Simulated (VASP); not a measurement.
A convergence study with VASP on Sn (diamond): a few settings are varied, all else stays as given below, so the limit is that of these other settings. The cell's lengths are 1 % over those of the tabulated start and one atom is moved, so it is off equilibrium.

```xyz
2
Lattice="0.0000 3.2769 3.2769 3.2769 0.0000 3.2769 3.2769 3.2769 0.0000" Properties=species:S:1:pos:R:3 pbc="T T T"
Sn     0.0000     0.0000     0.0000
Sn     1.6991     1.6385     1.6385
```

Calculation: PBE GGA, VASP's PBE PAW potentials (set 64) (plane waves; VASP 6.6.1). The last row used: ADDGRID = .TRUE., 500 eV cut-off, 8×8×8 Γ-centred mesh, Gaussian smearing of 0.050 eV, potentials Sn_d.

```json
[
 {"setting": "ADDGRID = unset, ENCUT = 200, PREC = Low", "E (eV/atom)": "-3.7082", "pressure (GPa)": "-13.06", "largest force (eV/Å)": "0.408", "plane waves": "464"},
 {"setting": "ADDGRID = unset, ENCUT = 200, PREC = Normal", "E (eV/atom)": "-3.7073", "pressure (GPa)": "-13.00", "largest force (eV/Å)": "0.440", "plane waves": "464"},
 {"setting": "ADDGRID = .TRUE., ENCUT = 200, PREC = Normal", "E (eV/atom)": "-3.7069", "pressure (GPa)": "-13.01", "largest force (eV/Å)": "0.433", "plane waves": "464"},
 {"setting": "ADDGRID = .TRUE., ENCUT = 200, PREC = Accurate", "E (eV/atom)": "-3.7066", "pressure (GPa)": "-12.93", "largest force (eV/Å)": "0.436", "plane waves": "464"},
 {"setting": "ADDGRID = unset, ENCUT = 300, PREC = Low", "E (eV/atom)": "-3.8281", "pressure (GPa)": "1.52", "largest force (eV/Å)": "0.397", "plane waves": "869"},
 {"setting": "ADDGRID = unset, ENCUT = 300, PREC = Normal", "E (eV/atom)": "-3.8269", "pressure (GPa)": "1.56", "largest force (eV/Å)": "0.424", "plane waves": "869"},
 {"setting": "ADDGRID = .TRUE., ENCUT = 300, PREC = Normal", "E (eV/atom)": "-3.8268", "pressure (GPa)": "1.56", "largest force (eV/Å)": "0.424", "plane waves": "869"},
 {"setting": "ADDGRID = .TRUE., ENCUT = 300, PREC = Accurate", "E (eV/atom)": "-3.8267", "pressure (GPa)": "1.56", "largest force (eV/Å)": "0.424", "plane waves": "869"},
 {"setting": "ADDGRID = unset, ENCUT = 400, PREC = Low", "E (eV/atom)": "-3.8279", "pressure (GPa)": "1.81", "largest force (eV/Å)": "0.397", "plane waves": "1303"},
 {"setting": "ADDGRID = unset, ENCUT = 400, PREC = Normal", "E (eV/atom)": "-3.8264", "pressure (GPa)": "1.85", "largest force (eV/Å)": "0.423", "plane waves": "1303"},
 {"setting": "ADDGRID = .TRUE., ENCUT = 400, PREC = Normal", "E (eV/atom)": "-3.8264", "pressure (GPa)": "1.85", "largest force (eV/Å)": "0.424", "plane waves": "1303"},
 {"setting": "ADDGRID = .TRUE., ENCUT = 400, PREC = Accurate", "E (eV/atom)": "-3.8264", "pressure (GPa)": "1.85", "largest force (eV/Å)": "0.424", "plane waves": "1303"},
 {"setting": "ADDGRID = unset, ENCUT = 500, PREC = Low", "E (eV/atom)": "-3.8275", "pressure (GPa)": "1.86", "largest force (eV/Å)": "0.420", "plane waves": "1812"},
 {"setting": "ADDGRID = unset, ENCUT = 500, PREC = Normal", "E (eV/atom)": "-3.8264", "pressure (GPa)": "1.87", "largest force (eV/Å)": "0.423", "plane waves": "1812"},
 {"setting": "ADDGRID = .TRUE., ENCUT = 500, PREC = Normal", "E (eV/atom)": "-3.8264", "pressure (GPa)": "1.87", "largest force (eV/Å)": "0.423", "plane waves": "1812"},
 {"setting": "ADDGRID = .TRUE., ENCUT = 500, PREC = Accurate", "E (eV/atom)": "-3.8264", "pressure (GPa)": "1.87", "largest force (eV/Å)": "0.423", "plane waves": "1812"}
]
```

Left out are rungs that failed or repeat a setting and relaxations that didn't move; long series are thinned to 24 rows.

The compound is Sn in the diamond structure, grey tin, stable below 13 °C. The cell was not relaxed at this level, it is distorted from the ideal structure.
